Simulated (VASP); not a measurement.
CaF$_{2}$ (fluorite) is relaxed at rising pressure, each step from the one before. Symmetry mostly holds the structure type, and other phases were not tried. The mesh follows the cell, and a change of mesh leaves a small step in the series.

Space group Fm-3m (No. 225); a = 5.427 Å, b = 5.427 Å, c = 5.427 Å, α = 90.00°, β = 90.00°, γ = 90.00°

```
atom  site  symmetry       x       y       z
----  ----  --------  ------  ------  ------
Ca      4a      m-3m  0.0000  0.0000  0.0000
F       8c      -43m  0.2500  0.2500  0.2500
```
(The calculation used a cell of 3 atoms; values per cell refer to that cell.)

The numbers are results of PBEsol GGA, VASP's PBE PAW potentials (set 64) (plane waves; VASP), not measurements. Settings: 620 eV cut-off, 7×7×7 Γ-centred mesh, Gaussian smearing of 0.050 eV, potentials Ca_sv F.

| P (GPa) | V (Å³/atom) | H − H(0) (eV/atom) | space group | k-mesh |
|---|---|---|---|---|
| 0 | 13.32 | 0.000 | Fm-3m | 7×7×7 |
| 5 | 12.64 | 0.406 | Fm-3m | 7×7×7 |
| 10 | 12.12 | 0.794 | Fm-3m | 7×7×7 |
| 20 | 11.35 | 1.528 | Fm-3m | 7×7×7 |
| 30 | 10.77 | 2.220 | Fm-3m | 8×8×8 |
| 45 | 10.11 | 3.199 | Fm-3m | 8×8×8 |

Pressures at which the relaxation failed are left out.

The compound is CaF2 in the fluorite structure.
